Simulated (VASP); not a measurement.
All values below come from PBEsol GGA, VASP's PBE PAW potentials (set 64) (plane waves; VASP).

VASP ran on this input.

**POSCAR**
```
CsCdF3
4.3970740
  1.0000000000   0.0000000000   0.0000000000
  0.0000000000   1.0000000000   0.0000000000
  0.0000000000   0.0000000000   1.0000000000
Cs Cd F
1 1 3
direct
  0.0000000000   0.0000000000   0.0000000000
  0.5000000000   0.5000000000   0.5000000000
  0.0000000000   0.5000000000   0.5000000000
  0.5000000000   0.0000000000   0.5000000000
  0.5000000000   0.5000000000   0.0000000000
```

**KPOINTS**
```
Regular mesh
0
gamma
  5 5 5
0 0 0
```

**INCAR**
```
ALGO = Normal
EDIFF = 1E-6
ENCUT = 400
GGA = PS
ISIF = 2
ISMEAR = 0
LASPH = .TRUE.
LCHARG = .FALSE.
LMAXMIX = 4
LREAL = .FALSE.
LWAVE = .FALSE.
NELM = 100
PREC = Accurate
SIGMA = 0.01
SYSTEM = CsCdF3
```

POTCAR, in this order: Cs_sv Cd F (PBE.64 set). Program: vasp_std.

Output

**OSZICAR**
```
       N       E                     dE             d eps       ncg     rms          rms(c)
DAV:   1     0.285212505153E+03    0.28521E+03   -0.20481E+04   500   0.133E+03
DAV:   2    -0.724052065126E+01   -0.29245E+03   -0.28789E+03   599   0.343E+02
DAV:   3    -0.223672803405E+02   -0.15127E+02   -0.15092E+02   570   0.866E+01
DAV:   4    -0.224597499912E+02   -0.92470E-01   -0.92419E-01   597   0.724E+00
DAV:   5    -0.224604349439E+02   -0.68495E-03   -0.68484E-03   588   0.554E-01    0.127E+01
DAV:   6    -0.202250108860E+02    0.22354E+01   -0.88004E+00   645   0.405E+01    0.967E+00
DAV:   7    -0.202394550052E+02   -0.14444E-01   -0.12005E+00   513   0.794E+00    0.603E+00
DAV:   8    -0.202134716164E+02    0.25983E-01   -0.37981E-01   567   0.525E+00    0.112E+00
DAV:   9    -0.201892350694E+02    0.24237E-01   -0.12415E-01   518   0.306E+00    0.183E-01
DAV:  10    -0.201902267497E+02   -0.99168E-03   -0.93659E-03   569   0.797E-01    0.121E-01
DAV:  11    -0.201903736821E+02   -0.14693E-03   -0.17488E-04   580   0.199E-01    0.852E-02
DAV:  12    -0.201903886152E+02   -0.14933E-04   -0.39087E-04   588   0.170E-01    0.139E-02
DAV:  13    -0.201903876418E+02    0.97346E-06   -0.21680E-05   516   0.410E-02    0.947E-03
DAV:  14    -0.201903864769E+02    0.11648E-05   -0.40149E-06   501   0.158E-02    0.158E-03
DAV:  15    -0.201903864583E+02    0.18637E-07   -0.38619E-07   273   0.509E-03
   1 F= -.20190386E+02 E0= -.20190386E+02  d E =-.397147E-40
```

**OUTCAR**
```
------------------------ aborting loop because EDIFF is reached ----------------------------------------
  FORCE on cell =-STRESS in cart. coord.  units (eV):
  Direction    XX          YY          ZZ          XY          YZ          ZX
  --------------------------------------------------------------------------------------
  Total       -1.6933711     -1.6933711     -1.6933711      0.0000000     -0.0000000      0.0000000
  in kB      -31.9132771    -31.9132771    -31.9132771      0.0000000     -0.0000000      0.0000000
  external PRESSURE =     -31.9132771 kB  Pullay stress =       0.0000000 kB
  volume of cell :       85.01
      direct lattice vectors                 reciprocal lattice vectors
     4.397074000  0.000000000  0.000000000     0.227423964  0.000000000  0.000000000
     0.000000000  4.397074000  0.000000000     0.000000000  0.227423964  0.000000000
     0.000000000  0.000000000  4.397074000     0.000000000  0.000000000  0.227423964
  FREE ENERGIE OF THE ION-ELECTRON SYSTEM (eV)
  ---------------------------------------------------
  free  energy   TOTEN  =       -20.1903864583 eV

  energy  without entropy=      -20.1903864583  energy(sigma->0) =      -20.19038646
```
(Selected blocks of OUTCAR.)

At this cut-off the stress carries a Pulay error, which pulls relaxed volumes low.

The structure comes from a computed database's CsCdF3 entry (Pm-3m); how it stands against other phases isn't given here. The cell was not relaxed at this level, and its volume differs by -5.9 % from the start's.
